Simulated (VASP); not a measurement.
# YP (I-4m2) in VASP: further runs

The runs below take YP through single point, with PBE.

Everything below comes from runs of VASP 6.6.1. Logs are shortened: lines on timing, memory, paths and dates and some standing lists are left out, and cuts for length are marked.

### 1 The cell of the first run

It takes space group I-4m2 (No. 119, tetragonal). The conventional cell has a = 4.448 Å, b = 4.448 Å, c = 6.038 Å, α = 90.00°, β = 90.00°, γ = 90.00°. Within 3.5 Å of Y (site symmetry -4m2) lie 4 P at 2.69 Å. Within 3.5 Å of P (site symmetry -4m2) lie 4 Y at 2.69 Å.

### 2 Single point, PBE (uniaxial z strain -4.0%)

INCAR

```
ALGO     = Normal         # electronic algorithm
EDIFF    = 1E-6           # SCF threshold, eV
ENCUT    = 500            # plane-wave cutoff, eV
GGA      = PE             # functional
GGA_COMPAT= False        
ISIF     = 2              # what is computed and relaxed
ISMEAR   = 0              # smearing method
LASPH    = True           # aspherical terms in the spheres
LCHARG   = False          # write CHGCAR
LREAL    = False          # projectors in reciprocal space
LWAVE    = False          # write WAVECAR
NBANDS   = 15             # bands
NELM     = 120            # most SCF steps
PREC     = Accurate       # precision mode
SIGMA    = 0.01           # smearing width, eV
```

KPOINTS

```
k-points
0
Gamma
  4 4 4
```

POSCAR

```
YP
1.0
    0.0000000000      3.1448955956      3.0190997718
    3.1448955956      0.0000000000      3.0190997718
    3.1448955956      3.1448955956      0.0000000000
Y P
1 1
Direct
    0.0000000000      0.0000000000      0.0000000000
    0.2500000000      0.2500000000      0.2500000000
```

Potentials or basis: VASP PAW PBE potentials, release 64 (Y_sv, P).

Launch:

```
cat potpaw_PBE.64/Y_sv/POTCAR potpaw_PBE.64/P/POTCAR > POTCAR
mpirun -np 1 vasp_std > vasp.out
```

OUTCAR:

```text
EDIFF = 1E-6
   ENCUT = 500
   GGA = PE
   ISIF = 2
   ISMEAR = 0
   LASPH = True
   LREAL = False
   NELM = 120
   PREC = Accurate

 ion  position               nearest neighbor table
   1  0.000  0.000  0.000-   2 2.69   2 2.69   2 2.69   2 2.69
   2  0.250  0.250  0.250-   1 2.69   1 2.69   1 2.69   1 2.69

  LATTYP: Found a body centered tetragonal cell.
 ALAT       =     4.4475540035
 C/A-ratio  =     1.3576450199

  Lattice vectors:

 A1 = (   0.0000000000,  -3.1448955956,  -3.0190997718)
 A2 = (   0.0000000000,   3.1448955956,  -3.0190997718)
 A3 = (   3.1448955956,   0.0000000000,   3.0190997718)

Analysis of symmetry for initial positions (statically):
=====================================================================
 Subroutine PRICEL returns:
 Original cell was already a primitive cell.

 Routine SETGRP: Setting up the symmetry group for a
 body centered tetragonal supercell.

 Subroutine GETGRP returns: Found  8 space group operations
 (whereof  8 operations were pure point group operations)
 out of a pool of 16 trial point group operations.

The static configuration has the point symmetry D_2d.

Analysis of symmetry for dynamics (positions and initial velocities):
=====================================================================
 Subroutine PRICEL returns:
 Original cell was already a primitive cell.

 Routine SETGRP: Setting up the symmetry group for a
 body centered tetragonal supercell.

 Subroutine GETGRP returns: Found  8 space group operations
 (whereof  8 operations were pure point group operations)
 out of a pool of 16 trial point group operations.

The dynamic configuration has the point symmetry D_2d.

 Subroutine INISYM returns: Found  8 space group operations
 (whereof  8 operations are pure point group operations),
 and found     1 'primitive' translations

----------------------------------------------------------------------------------------

                                     Primitive cell

  volume of cell :      59.7200

  direct lattice vectors                    reciprocal lattice vectors
     0.000000000  3.144895596  3.019099772    -0.158987790  0.158987790  0.165612281
     3.144895596  0.000000000  3.019099772     0.158987790 -0.158987790  0.165612281
     3.144895596  3.144895596  0.000000000     0.158987790  0.158987790 -0.165612281

  length of vectors
     4.359510493  4.359510493  4.447554004     0.279251969  0.279251969  0.279251969

  position of ions in fractional coordinates (direct lattice)
     0.000000000  0.000000000  0.000000000
     0.250000000  0.250000000  0.250000000

  ion indices of the primitive-cell ions
   primitive index   ion index
                 1           1
                 2           2

----------------------------------------------------------------------------------------

 KPOINTS: k-points

Automatic generation of k-mesh.
 Grid dimensions read from file:
 generate k-points for:    4    4    4

 Generating k-lattice:

  Cartesian coordinates                     Fractional coordinates (reciprocal lattice)
    -0.039746947  0.039746947  0.041403070     0.250000000  0.000000000  0.000000000
     0.039746947 -0.039746947  0.041403070     0.000000000  0.250000000  0.000000000
     0.039746947  0.039746947 -0.041403070    -0.000000000 -0.000000000  0.250000000

  Length of vectors
     0.069812992  0.069812992  0.069812992

  Shift w.r.t. Gamma in fractional coordinates (k-lattice)
     0.000000000  0.000000000  0.000000000

 Subroutine IBZKPT returns following result:
 ===========================================

 Found     13 irreducible k-points:

 Following reciprocal coordinates:
            Coordinates               Weight
  0.000000  0.000000  0.000000      1.000000
  0.250000  0.000000  0.000000      8.000000
  0.500000  0.000000  0.000000      4.000000
  0.250000  0.250000  0.000000      2.000000
  0.500000  0.250000  0.000000      8.000000
 -0.250000  0.250000  0.000000      4.000000
  0.500000  0.500000  0.000000      1.000000
  0.250000  0.000000  0.250000      4.000000
  0.500000  0.000000  0.250000     16.000000
 -0.250000  0.000000  0.250000      8.000000
 -0.250000  0.500000  0.250000      4.000000
  0.500000  0.000000  0.500000      2.000000
 -0.250000  0.250000  0.500000      2.000000
   k-points           NKPTS =     13   k-points in BZ     NKDIM =     13   number of bands    NBANDS=     15
   number of dos      NEDOS =    301   number of ions     NIONS =      2
   total plane-waves  NPLWV =  32768
   dimension x,y,z NGX =    32 NGY =   32 NGZ =   32
   dimension x,y,z NGXF=    64 NGYF=   64 NGZF=   64
   ions per type =               1   1
   NGX,Y,Z   is equivalent  to a cutoff of  12.20, 12.20, 11.96 a.u.
   NGXF,Y,Z  is equivalent  to a cutoff of  24.41, 24.41, 23.92 a.u.
 SYSTEM =  unknown system
   PREC   = accura    normal or accurate (medium, high low for compatibility)
   ISTART =      0    job   : 0-new  1-cont  2-samecut
   ICHARG =      2    charge: 1-file 2-atom 10-const
   ISPIN  =      1    spin polarized calculation?
   LNONCOLLINEAR =      F non collinear calculations
   LSORBIT =      F    spin-orbit coupling
   LASPH  =      T    aspherical Exc in radial PAW
   ENCUT  =  500.0 eV  36.75 Ry    6.06 a.u.   7.95  7.95  8.11*2*pi/ulx,y,z
   NELM   =    120;   NELMIN=  2; NELMDL= -5     # of ELM steps
   EDIFF  = 0.1E-05   stopping-criterion for ELM
   LREAL  =      F    real-space projection
   EDIFFG = 0.1E-04   stopping-criterion for IOM
   NSW    =      0    number of steps for IOM
   IBRION =     -1    ionic relax: 0-MD 1-quasi-New 2-CG
   NFREE  =      0    steps in history (QN), initial steepest desc. (CG)
   ISIF   =      2    stress and relaxation
   ISYM   =      2    0-nonsym 1-usesym 2-fastsym
   POTIM  = 0.5000    time-step for ionic-motion
   TEBEG  =    0.0;   TEEND  =   0.0 temperature during run
   PSTRESS=    0.0 pullay stress
   NELECT =      16.0000    total number of electrons
   NUPDOWN=      -1.0000    fix difference up-down
   EMIN   =  10.00;   EMAX   =-10.00  energy-range for DOS
   EFERMI =   0.00;   METHOD = LEGACY
   ISMEAR =     0;   SIGMA  =   0.01  broadening in eV -4-tet -1-fermi 0-gaus
   EFERMI_NEDOS =   21; number of points for ismear=-14 and -15
   IALGO  =     38    algorithm
   IMIX   =      4    mixing-type and parameters
     AMIX     =   0.40;   BMIX     =  1.00
     AMIX_MAG =   1.60;   BMIX_MAG =  1.00
  volume/ion in A,a.u.               =      29.86       201.51
  Fermi-wavevector in a.u.,A,eV,Ry     =   1.055378  1.994376 15.154488  1.113823
  Thomas-Fermi vector in A             =   2.190574
   LORBIT       =      0    0 simple, 1 ext, 2 COOP (PROOUT), +10 PAW based schemes
   GGA     = PE    functional components
   LHFCALC =     F    Hartree Fock is set to
   AEXX    =    0.0000 exact exchange contribution
   IVDW    =     0    specifies the selected vdW correction
   LEPSILON=     F    determine dielectric tensor
   LRPA    =     F    only Hartree local field effects (RPA)
 non-spin polarized calculation
 Gauss-broadening in eV      SIGMA  =   0.01
  energy-cutoff  :      500.00
  volume of cell :       59.72
 maximum number of plane-waves:      1540
   NGX = 15   NGY = 15   NGZ = 17

 number of electron      15.9999998 magnetization

 Free energy of the ion-electron system (eV)
  ---------------------------------------------------
  ext. energy  EPLUGINS =         0.00000000
  ---------------------------------------------------
  free energy    TOTEN  =       -14.02250372 eV

  energy without entropy =      -14.02250372  energy(sigma->0) =      -14.02250372

 E-fermi :   1.8168     XC(G=0):  -8.6556

 val. band max:        1.7499209523   @ k =   0.5000   0.0000   0.5000
 cond. band min:       3.2343401535   @ k =   0.5000   0.0000   0.5000
 fundamental gap:      1.4844192013
 Fermi energy:         1.8167999419

 k-point     1 :       0.0000    0.0000    0.0000
  band No.  band energies     occupation
      1     -39.7972      2.00000
      2     -19.7918      2.00000
      3     -19.7802      2.00000
      4     -19.7802      2.00000
      5      -6.9911      2.00000
      6       0.7715      2.00000
      7       0.7715      2.00000
      8       0.8281      2.00000
      9       4.7427      0.00000
     10       4.9659      0.00000
     11       5.2764      0.00000
     12       8.6513      0.00000
     13       8.6513      0.00000
     14       8.9378      0.00000
     15      10.8865      0.00000

 k-point     2 :       0.2500    0.0000    0.0000
  band No.  band energies     occupation
      1     -39.7946      2.00000
      2     -19.8409      2.00000
      3     -19.7931      2.00000
      4     -19.7890      2.00000
      5      -6.6501      2.00000
      6       0.1633      2.00000
      7       0.9348      2.00000
      8       1.0236      2.00000
      9       4.8784      0.00000
     10       5.0236      0.00000
     11       6.1313      0.00000
     12       7.6569      0.00000
     13       8.6383      0.00000
     14       8.6509      0.00000
     15       9.1293      0.00000

 k-point     3 :       0.5000    0.0000    0.0000
  band No.  band energies     occupation
      1     -39.7921      2.00000
      2     -19.8951      2.00000
      3     -19.7997      2.00000
      4     -19.7979      2.00000
      5      -6.3016      2.00000
      6      -0.0700      2.00000
      7       1.0391      2.00000
      8       1.1889      2.00000
      9       5.2786      0.00000
     10       5.5614      0.00000
     11       5.5625      0.00000
     12       6.8976      0.00000
     13       7.0348      0.00000
     14       7.2654      0.00000
     15      11.1426      0.00000
[... 145 lines left out ...]
 k-point    12 :       0.5000    0.0000    0.5000
  band No.  band energies     occupation
      1     -39.7906      2.00000
      2     -19.8920      2.00000
      3     -19.8310      2.00000
      4     -19.8110      2.00000
      5      -6.0703      2.00000
      6      -0.4670      2.00000
      7       1.6820      2.00000
      8       1.7499      2.00000
      9       3.2343      0.00000
     10       5.1853      0.00000
     11       6.3029      0.00000
     12       6.3078      0.00000
     13       6.3721      0.00000
     14      10.7025      0.00000
     15      11.5887      0.00000

 k-point    13 :      -0.2500    0.2500    0.5000
  band No.  band energies     occupation
      1     -39.7906      2.00000
      2     -19.8700      2.00000
      3     -19.8332      2.00000
      4     -19.8316      2.00000
      5      -6.0740      2.00000
      6       0.3162      2.00000
      7       0.6154      2.00000
      8       1.6689      2.00000
      9       3.3402      0.00000
     10       4.8308      0.00000
     11       5.9172      0.00000
     12       6.6678      0.00000
     13       8.0044      0.00000
     14      10.6386      0.00000
     15      11.0525      0.00000

------------------------ aborting loop because EDIFF is reached ----------------------------------------

  FORCE on cell =-STRESS in cart. coord.  units (eV):
  Direction    XX          YY          ZZ          XY          YZ          ZX
  --------------------------------------------------------------------------------------
  -------------------------------------------------------------------------------------
  Total        0.8575806      0.8575806      0.8733615      0.0000000      0.0000000      0.0000000
  in kB       23.0072982     23.0072982     23.4306703      0.0000000      0.0000000      0.0000000
  external PRESSURE =      23.1484222 kB  Pullay stress =       0.0000000 kB

 VOLUME and BASIS-vectors are now :
 -----------------------------------------------------------------------------
  energy-cutoff  :      500.00
  volume of cell :       59.72
      direct lattice vectors                 reciprocal lattice vectors
     0.000000000  3.144895596  3.019099772    -0.158987790  0.158987790  0.165612281
     3.144895596  0.000000000  3.019099772     0.158987790 -0.158987790  0.165612281
     3.144895596  3.144895596  0.000000000     0.158987790  0.158987790 -0.165612281

 POSITION                                       TOTAL-FORCE (eV/Angst)
 -----------------------------------------------------------------------------------
      0.00000      0.00000      0.00000        -0.000000     -0.000000     -0.000000
      1.57245      1.57245      1.50955         0.000000      0.000000      0.000000
 -----------------------------------------------------------------------------------
    total drift:                                0.000000      0.000000     -0.000000

  FREE ENERGIE OF THE ION-ELECTRON SYSTEM (eV)
  ---------------------------------------------------
  free  energy   TOTEN  =       -14.0225037221 eV

  energy  without entropy=      -14.0225037221  energy(sigma->0) =      -14.02250372
```

Wall time 7.8 s (1 thread of Intel Xeon Platinum 8488C (Sapphire Rapids), shared host); peak memory 0.19 GiB.

Results:

```yaml
Free_energy: -14.0225 eV
Pressure: 2.3 GPa
Band_gap_on_the_k_mesh: 1.48 eV
```

Caveat: the k points lie up to 0.44 Å⁻¹ apart; the cell differs from its parent crystal (uniaxial z strain -4.0%); the structure was generated, so it needn't be the stable form of YP. A k mesh can miss the band edges.

### 3 Single point, PBE (uniaxial z strain -4.0%)

INCAR

```
ALGO = Normal
EDIFF = 1E-6
ENCUT = 500
GGA = PE
GGA_COMPAT = F
ISIF = 2
ISMEAR = -1
LASPH = T
LCHARG = F
LREAL = F
LWAVE = F
NBANDS = 15
NELM = 120
PREC = Accurate
SIGMA = 0.02
```

KPOINTS

```
k-points
0
Gamma
  8 8 8
```

POSCAR is that of step 2.

Potentials or basis: VASP PAW PBE potentials, release 64 (Y_sv, P).

Launch:

```
cat potpaw_PBE.64/Y_sv/POTCAR potpaw_PBE.64/P/POTCAR > POTCAR
mpirun -np 1 vasp_std > vasp.out
```

Run time: 23 s. Hardware: 1 thread of Intel Xeon Platinum 8488C (Sapphire Rapids), shared host; peak memory 0.22 GiB.

It converged, with:

```yaml
Free_energy: -14.0223 eV
Pressure: 2.3 GPa
Band_gap_on_the_k_mesh: 1.48 eV
```

Levels at points of the mesh, in eV from the valence-band top:
| k point | band 6 | band 7 | band 8 | band 9 | band 10 | band 11 |
| --- | --- | --- | --- | --- | --- | --- |
| (0.00, 0.00, 0.00) | -0.98 | -0.98 | -0.92 | 2.99 | 3.22 | 3.53 |
| (0.50, 0.00, 0.00) | -1.82 | -0.71 | -0.56 | 3.53 | 3.81 | 3.81 |
| (0.50, 0.50, 0.00) | -2.13 | -0.16 | -0.16 | 1.61 | 3.53 | 4.58 |
| (0.50, 0.00, 0.50) | -2.22 | -0.07 | 0.00 | 1.48 | 3.43 | 4.55 |

Caveat: the cell differs from its parent crystal (uniaxial z strain -4.0%); the structure was generated, so it needn't be the stable form of YP. A k mesh can miss the band edges.
